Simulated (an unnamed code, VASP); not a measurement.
## One calculation of KRu3, two programs

```xyz
4
Lattice="0.0000 3.7548 3.7548 3.7548 0.0000 3.7548 3.7548 3.7548 0.0000" Properties=species:S:1:pos:R:3 pbc="T T T"
K     0.0000    0.0000    0.0000
Ru    5.6322    5.6322    5.6322
Ru    3.7548    3.7548    3.7548
Ru    1.8774    1.8774    1.8774
```

Alike in both runs: task relaxation of cell and atoms; functional PBE; k mesh 4 × 4 × 4; occupations gaussian, width 0.1 eV; no spin polarisation.

|  | VASP | unnamed code |
| --- | --- | --- |
| version | VASP 6.6.1 | unnamed code |
| potentials or method | VASP PAW PBE potentials, release 64 (K_sv, Ru_pv) | scalar-relativistic, plane waves, PAW |
| plane-wave cutoff (eV) | 600 | 420 |
| valence electrons in the cell | 51 | 57 |

```csv
,VASP,unnamed code,unnamed code less VASP
"gap on the k mesh at the Fermi level, each at its own relaxed structure (eV)",none,none,-
relaxed volume (Å³/atom),16.25,16.14,-0.117
relaxed cell length with the largest relative difference (Å),4.513,4.502,-0.0109
energy change over the relaxation (meV/atom),-1038,-1052,-13.5
```

A gap of «none» marks a metal or a gap that the smearing closes. The two sets of potentials don't hold the same shells in valence.

Caveats: the k mesh is coarse (spacing up to 0.36 Å⁻¹), so the values aren't converged; the volume moved by over 15 %.

Time and hardware:

- unnamed code: 13 s of wall time on 1 thread of an Intel Xeon Platinum 8375C (Ice Lake), started by `dft run input.yaml --threads 1 --pin off --max-ram 2048MiB --backend cpu --events-out ev --progress --plain --runs-dir out`.

Each time is that of a single run on a shared host, so it is rough. The unnamed code's time covers its whole relaxation, of 6 steps. The unnamed code was a development build. These times show the scale of the cost.
